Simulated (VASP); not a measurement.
Calculation: modified Becke-Johnson potential (mBJ) with spin-orbit coupling, VASP's PBE PAW potentials (set 64) (plane waves; VASP).

VASP ran on this input.

### KPOINTS_OPT
```
k-points along high-symmetry lines
15
Line-mode
Reciprocal
  0.000000   0.000000   0.000000 ! GAMMA
  0.500000   0.500000   0.000000 ! S

  0.000000   0.000000   0.000000 ! GAMMA
  0.000000   0.000000   0.500000 ! Z

  0.000000   0.000000   0.000000 ! GAMMA
  0.500000   0.000000   0.000000 ! X

  0.000000   0.000000   0.000000 ! GAMMA
  0.000000   0.500000   0.000000 ! Y

  0.000000   0.000000   0.000000 ! GAMMA
  0.500000   0.000000   0.500000 ! U

  0.000000   0.000000   0.000000 ! GAMMA
  0.000000   0.500000   0.500000 ! T

  0.500000   0.500000   0.000000 ! S
  0.500000   0.500000   0.500000 ! R

  0.000000   0.000000   0.500000 ! Z
  0.500000   0.500000   0.500000 ! R
```

### INCAR
```
SYSTEM=GaP
PREC=Accurate; ENCUT=400; LREAL=.False.
LASPH=.True.
EDIFF=1E-6; NELM=200; ALGO=Normal
LMAXMIX=4; LMIXTAU=.True.
ISMEAR=0; SIGMA=0.05
METAGGA=MBJ; GGA_COMPAT=.False.
MAGMOM=12*0; LSORBIT=.True.
ISIF=0
LWAVE=.False.; LCHARG=.False.; LORBIT=11
```

KPOINTS:
```
Automatic mesh
0
Gamma
6 6 4
0 0 0
```

**POSCAR**
```
GaP
1
    3.7697180250     0.0000000000     0.0000000000
    0.0000000000     3.7697180250     0.0000000000
    0.0000000000     0.0000000000     5.5243204097
Ga P
2 2
Direct
  0.0000000000   0.0000000000   0.0000000000
  0.5000000000   0.5000000000   0.5000000000
  0.5000000000   0.0000000000   0.2500000000
  0.0000000000   0.5000000000   0.7500000000
```

POTCAR, in this order: Ga_d P (PBE.64 set). Program: vasp_ncl.

What VASP printed:

File OUTCAR:
```
 ion  position               nearest neighbor table
   1  0.000  0.000  0.000-   3 2.34   4 2.34   4 2.34   3 2.34
   2  0.500  0.500  0.500-   3 2.34   4 2.34   3 2.34   4 2.34
   3  0.500  0.000  0.250-   1 2.34   2 2.34   2 2.34   1 2.34
   4  0.000  0.500  0.750-   1 2.34   2 2.34   1 2.34   2 2.34
  LATTYP: Found a simple tetragonal cell.
 ALAT       =     3.7697180250
 C/A-ratio  =     1.4654465859
 Subroutine PRICEL returns following result:
  LATTYP: Found a body centered tetragonal cell.
 ALAT       =     3.7697180250
 C/A-ratio  =     1.4654465859
 Subroutine GETGRP returns: Found  8 space group operations
The static configuration has the point symmetry D_2d.
The dynamic configuration has the point symmetry D_2d.
The overall configuration has the point symmetry D_2d.
 Subroutine INISYM returns: Found  8 space group operations
 Subroutine IBZKPT returns following result:
 Found     36 irreducible k-points:

 Following reciprocal coordinates:
            Coordinates               Weight
  0.000000  0.000000  0.000000      1.000000
  0.166667  0.000000  0.000000      4.000000
  0.333333  0.000000  0.000000      4.000000
  0.500000  0.000000  0.000000      2.000000
  0.166667  0.166667  0.000000      4.000000
  0.333333  0.166667  0.000000      8.000000
  0.500000  0.166667  0.000000      4.000000
  0.333333  0.333333  0.000000      4.000000
  0.500000  0.333333  0.000000      4.000000
  0.500000  0.500000  0.000000      1.000000
  0.000000  0.000000  0.250000      2.000000
  0.166667  0.000000  0.250000      4.000000
 -0.166667  0.000000 -0.250000      4.000000
  0.333333  0.000000  0.250000      4.000000
 -0.333333  0.000000 -0.250000      4.000000
  0.500000  0.000000  0.250000      2.000000
  0.500000  0.000000 -0.250000      2.000000
  0.166667  0.166667  0.250000      8.000000
...
```

**OSZICAR**
```
       N       E                     dE             d eps       ncg     rms          rms(c)
DAV:   1     0.557127874747E+03    0.55713E+03   -0.14328E+04  3292   0.208E+03
DAV:   2     0.302863285556E+03   -0.25426E+03   -0.24685E+03  3480   0.508E+02
DAV:   3     0.262276664028E+03   -0.40587E+02   -0.39115E+02  3612   0.158E+02
DAV:   4     0.259897498103E+03   -0.23792E+01   -0.23667E+01  3940   0.386E+01
DAV:   5     0.259830450236E+03   -0.67048E-01   -0.66914E-01  4244   0.632E+00    0.812E+00
DAV:   6     0.261060834894E+03    0.12304E+01   -0.17901E+01  3556   0.533E+01    0.563E+00
DAV:   7     0.260952821998E+03   -0.10801E+00   -0.30118E+01  3352   0.260E+01    0.494E+00
DAV:   8     0.258043285956E+03   -0.29095E+01   -0.10199E+01  3608   0.157E+01    0.393E+00
DAV:   9     0.260459950141E+03    0.24167E+01   -0.24328E+00  3388   0.685E+00    0.274E+00
DAV:  10     0.261780686867E+03    0.13207E+01   -0.18239E+00  3636   0.738E+00    0.290E+00
DAV:  11     0.262179412555E+03    0.39873E+00   -0.34779E-01  3740   0.325E+00    0.437E+00
DAV:  12     0.262119021048E+03   -0.60392E-01   -0.62157E-02  3692   0.188E+00    0.478E+00
DAV:  13     0.262086669027E+03   -0.32352E-01   -0.36982E-03  4024   0.392E-01    0.481E+00
DAV:  14     0.261987669467E+03   -0.99000E-01   -0.89747E-03  3360   0.940E-01    0.502E+00
DAV:  15     0.260762141783E+03   -0.12255E+01   -0.43207E+00  3188   0.961E+00    0.145E+01
DAV:  16     0.260773813004E+03    0.11671E-01   -0.14977E-01  4032   0.239E+00    0.152E+01
DAV:  17     0.261026044674E+03    0.25223E+00   -0.29324E-01  3236   0.406E+00    0.135E+01
DAV:  18     0.260864598890E+03   -0.16145E+00   -0.58111E-01  3584   0.535E+00    0.131E+01
DAV:  19     0.260790946021E+03   -0.73653E-01   -0.84946E-02  3572   0.187E+00    0.131E+01
DAV:  20     0.260731486615E+03   -0.59459E-01   -0.55193E-03  3928   0.507E-01    0.133E+01
DAV:  21     0.261415467896E+03    0.68398E+00   -0.72120E-02  3396   0.272E+00    0.907E+00
DAV:  22     0.262263373772E+03    0.84791E+00   -0.52817E-02  3964   0.308E+00    0.302E+00
DAV:  23     0.262546878572E+03    0.28350E+00   -0.92707E-02  3204   0.152E+00    0.833E-01
DAV:  24     0.262580899153E+03    0.34021E-01   -0.25859E-02  3812   0.909E-01    0.652E-01
DAV:  25     0.262618632377E+03    0.37733E-01   -0.31269E-03  3680   0.654E-01    0.577E-01
DAV:  26     0.262709031854E+03    0.90399E-01   -0.41992E-03  3784   0.728E-01    0.562E-01
DAV:  27     0.262885231575E+03    0.17620E+00   -0.75359E-03  3752   0.706E-01    0.118E+00
DAV:  28     0.262965172844E+03    0.79941E-01   -0.41686E-03  3292   0.472E-01    0.156E+00
DAV:  29     0.262933442687E+03   -0.31730E-01   -0.38962E-04  4308   0.168E-01    0.131E+00
DAV:  30     0.262919188349E+03   -0.14254E-01   -0.15531E-04  3308   0.741E-02    0.112E+00
DAV:  31     0.262868486261E+03   -0.50702E-01   -0.14238E-03  3500   0.265E-01    0.341E-01
DAV:  32     0.262880531561E+03    0.12045E-01   -0.12450E-03  3604   0.265E-01    0.191E-01
DAV:  33     0.262921486591E+03    0.40955E-01   -0.24024E-03  3200   0.238E-01    0.193E-01
DAV:  34     0.262948003090E+03    0.26516E-01   -0.33098E-04  3728   0.112E-01    0.202E-01
DAV:  35     0.262974555019E+03    0.26552E-01   -0.73567E-05  4168   0.993E-02    0.213E-01
DAV:  36     0.262983482267E+03    0.89272E-02   -0.47735E-05  3432   0.472E-02    0.220E-01
DAV:  37     0.262987726878E+03    0.42446E-02   -0.27811E-05  2680   0.290E-02    0.187E-01
DAV:  38     0.262995011669E+03    0.72848E-02   -0.16077E-04  3720   0.838E-02    0.172E-01
DAV:  39     0.262990484281E+03   -0.45274E-02   -0.17506E-05  3376   0.301E-02    0.131E-01
DAV:  40     0.262986208987E+03   -0.42753E-02   -0.11547E-05  3396   0.520E-02    0.900E-02
DAV:  41     0.262983772249E+03   -0.24367E-02   -0.16137E-05  3288   0.237E-02    0.462E-02
DAV:  42     0.262980330386E+03   -0.34419E-02   -0.27062E-06  3204   0.168E-02    0.196E-02
DAV:  43     0.262980257005E+03   -0.73381E-04   -0.34960E-06  3040   0.140E-02    0.806E-03
DAV:  44     0.262979784474E+03   -0.47253E-03   -0.90290E-07  2168   0.921E-03    0.351E-03
DAV:  45     0.262979177011E+03   -0.60746E-03   -0.37905E-07  1732   0.739E-03    0.401E-04
DAV:  46     0.262979272913E+03    0.95902E-04   -0.38250E-07  1668   0.603E-03    0.138E-03
DAV:  47     0.262979159527E+03   -0.11339E-03   -0.57962E-08  1620   0.262E-03    0.135E-03
DAV:  48     0.262979097285E+03   -0.62242E-04   -0.46318E-08  1604   0.191E-03    0.117E-03
DAV:  49     0.262978998269E+03   -0.99015E-04   -0.12843E-08  1608   0.120E-03    0.574E-04
DAV:  50     0.262978939371E+03   -0.58898E-04   -0.55187E-09  1600   0.718E-04    0.231E-04
DAV:  51     0.262978931445E+03   -0.79264E-05   -0.72176E-09  1596   0.660E-04    0.229E-04
DAV:  52     0.262978886478E+03   -0.44967E-04   -0.24285E-09  1592   0.454E-04    0.203E-04
DAV:  53     0.262978831460E+03   -0.55018E-04   -0.10170E-09  1584   0.322E-04    0.323E-05
DAV:  54     0.262978829324E+03   -0.21363E-05   -0.47355E-10  1584   0.237E-04    0.167E-05
DAV:  55     0.262978828365E+03   -0.95878E-06   -0.20373E-10  1584   0.149E-04
   1 F= 0.26297883E+03 E0= 0.26297883E+03  d E =-.113426E-13  mag=     0.0000     0.0000    -0.0000
       N       E                     dE             ncg
       N       E                     dE             ncg
       N       E                     dE             ncg
       N       E                     dE             ncg
```

### OUTCAR
```
------------------------ aborting loop because EDIFF is reached ----------------------------------------
  volume of cell :       78.50
      direct lattice vectors                 reciprocal lattice vectors
     3.769718025  0.000000000  0.000000000     0.265271830  0.000000000  0.000000000
     0.000000000  3.769718025  0.000000000     0.000000000  0.265271830  0.000000000
     0.000000000  0.000000000  5.524320410     0.000000000  0.000000000  0.181017741
  FREE ENERGIE OF THE ION-ELECTRON SYSTEM (eV)
  ---------------------------------------------------
  free  energy   TOTEN  =       262.9788283648 eV

  energy  without entropy=      262.9788283648  energy(sigma->0) =      262.97882836

     CMBJ =    1.0000

     CMBJA=   -0.0120

     CMBJB=    1.0230

     CMBJE=    0.5000

    CMBJ =    1.2200

 total charge

# of ion       s       p       d       tot
------------------------------------------
    1        0.747   0.739  10.030  11.516
    2        0.747   0.739  10.030  11.516
    3        0.993   1.604   0.000   2.597
    4        0.993   1.604   0.000   2.597
--------------------------------------------------
tot          3.478   4.687  20.061  28.226

 magnetization (x)

# of ion       s       p       d       tot
------------------------------------------
    1       -0.000  -0.000   0.000  -0.000
    2       -0.000  -0.000   0.000  -0.000
    3        0.000  -0.000   0.000  -0.000
    4        0.000   0.000   0.000   0.000
--------------------------------------------------
tot         -0.000  -0.000   0.000  -0.000

 magnetization (y)

# of ion       s       p       d       tot
------------------------------------------
    1       -0.000   0.000   0.000   0.000
    2       -0.000   0.000   0.000   0.000
    3       -0.000   0.000   0.000  -0.000
    4       -0.000   0.000   0.000   0.000
--------------------------------------------------
tot         -0.000   0.000   0.000   0.000

 magnetization (z)

# of ion       s       p       d       tot
------------------------------------------
    1        0.000   0.000   0.000   0.000
    2        0.000   0.000   0.000   0.000
    3        0.000   0.000   0.000   0.000
    4        0.000   0.000   0.000   0.000
--------------------------------------------------
tot          0.000   0.000   0.000   0.000

 Ion:    1  E_soc:     -0.0111037

 Ion:    2  E_soc:     -0.0111037

 Ion:    3  E_soc:     -0.0008764

 Ion:    4  E_soc:     -0.0008764
```
(Selected blocks of OUTCAR.)

File OUTCAR:
```
 val. band max:        4.9403713209   @ k =   0.0000   0.0000   0.0000

 cond. band min:       7.1236450372   @ k =   0.5000   0.5000   0.0000


 Fermi energy:         5.1831283266

 k-point     1 :       0.0000    0.0000    0.0000
  band No.  band energies     occupation
      1     -10.1120      1.00000
      2     -10.1120      1.00000
      3     -10.0602      1.00000
      4     -10.0602      1.00000
      5     -10.0552      1.00000
      6     -10.0552      1.00000
      7     -10.0193      1.00000
      8     -10.0193      1.00000
      9      -9.6545      1.00000
     10      -9.6545      1.00000
     11      -9.6526      1.00000
     12      -9.6526      1.00000
     13      -9.5475      1.00000
     14      -9.5475      1.00000
     15      -9.5444      1.00000
     16      -9.5444      1.00000
     17      -9.5430      1.00000
     18      -9.5430      1.00000
     19      -9.5293      1.00000
     20      -9.5293      1.00000
     21      -7.6436      1.00000
     22      -7.6436      1.00000
     23      -4.7559      1.00000
     24      -4.7559      1.00000
     25      -1.8174      1.00000
     26      -1.8174      1.00000
     27       2.3669      1.00000
     28       2.3669      1.00000
     29       2.3878      1.00000
     30       2.3878      1.00000
     31       4.6765      1.00000
     32       4.6765      1.00000
     33       4.8963      1.00000
     34       4.8963      1.00000
     35       4.9404      1.00000
     36       4.9404      1.00000
     37       7.3767      0.00000
     38       7.3767      0.00000
     39       7.6922      0.00000
     40       7.6922      0.00000
     41       8.0380      0.00000
     42       8.0380      0.00000
     43       9.3382      0.00000
     44       9.3382      0.00000

 k-point     2 :       0.1667    0.0000    0.0000
  band No.  band energies     occupation
      1     -10.1280      1.00000
      2     -10.0899      1.00000
      3     -10.0646      1.00000
      4     -10.0598      1.00000
...
```

mBJ is a potential without an energy functional, so only the levels count.

The compound is GaP in the zinc blende structure. This cell is a film held at an in-plane strain of -2 % and -2 %, computed as a strained bulk crystal without vacuum.

The conduction band minimum printed above is the lowest level on the k-mesh only. On the band path the minimum is lower, at 7.067 eV, 0.86 of the way from Γ to S. The cell holds two primitive cells, so states from the primitive zone's edge fold onto Γ, and the gap read at Γ need not be the crystal's direct gap.
